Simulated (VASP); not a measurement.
A run of VASP 6.6.1 is set up as follows.

File POSCAR:

```
HIO
1.0
    3.6640776800      0.0090749500      0.0309707600
    0.0090749500      3.6461166300     -0.0392722200
    0.0710687100     -0.0901176700      8.3932678300
I H O
2 2 2
Direct
    0.2120970000      0.2063740000      0.6355400000
    0.7571920000      0.7251230000      0.3337300000
    0.2597180000      0.2871320000      0.2372780000
    0.7961090000      0.7352360000      0.7829070000
    0.7923330000      0.2677870000      0.9730870000
    0.2832950000      0.7330270000      0.0076960000
```

INCAR.step1

```
SYSTEM = HIO
  PREC = Accurate
  ENCUT = 520
  ISMEAR = -1
  SIGMA = 0.1
  LREAL = .FALSE.
  LASPH = .TRUE.
  NELM = 100
  NBANDS = 23
  GGA = PE
  ALGO = Normal
  EDIFF = 1E-4
  LWAVE = .TRUE.
  LCHARG = .FALSE.
```

The input INCAR.step2:

```
SYSTEM = HIO
  PREC = Accurate
  ENCUT = 520
  EDIFF = 1E-6
  ISMEAR = -1
  SIGMA = 0.1
  LREAL = .FALSE.
  LASPH = .TRUE.
  NELM = 100
  ALGO = Normal
  ISIF = 2
  LWAVE = .FALSE.
  LCHARG = .FALSE.
  METAGGA = R2SCAN
  LMIXTAU = .TRUE.
  NBANDS = 23
  ISTART = 1
```

Contents of KPOINTS:

```
Automatic mesh
0
Gamma
  5 5 2
  0 0 0.5
```

Potentials or basis: VASP PAW PBE potentials, release 64 (I, H, O).

Command:

```bash
$ cat potpaw_PBE.64/I/POTCAR potpaw_PBE.64/H/POTCAR potpaw_PBE.64/O/POTCAR > POTCAR
$ cp INCAR.step1 INCAR
$ mpirun -np 1 vasp_std > vasp.out
$ cp INCAR.step2 INCAR
$ mpirun -np 1 vasp_std > vasp.out
```

Question: What does it give for the pressure?

Answer: -9.4 GPa.

Question: Estimate the band gap on the k mesh.

Answer: None (metal or under the smearing width).

Forces on the atoms (eV/Å):
```
I   -0.693 -0.340  0.941
I   -0.062 -0.757 -1.052
H   -0.024  0.796  0.217
H    0.654  0.045  0.438
O    0.085  0.745 -0.253
O    0.039 -0.489 -0.292
```

Caveat: the k mesh is coarse (spacing up to 0.37 Å⁻¹), so the values aren't converged; the PAW data sets were made with another functional, which shifts forces and pressure a little. Spin-orbit coupling is left out, which matters for the levels of I.

The r2SCAN single point behind this (6 atoms in its input) took 3.5 min of wall time on one MPI rank of AMD EPYC 7R13 (Zen 3). The host was shared with other jobs.
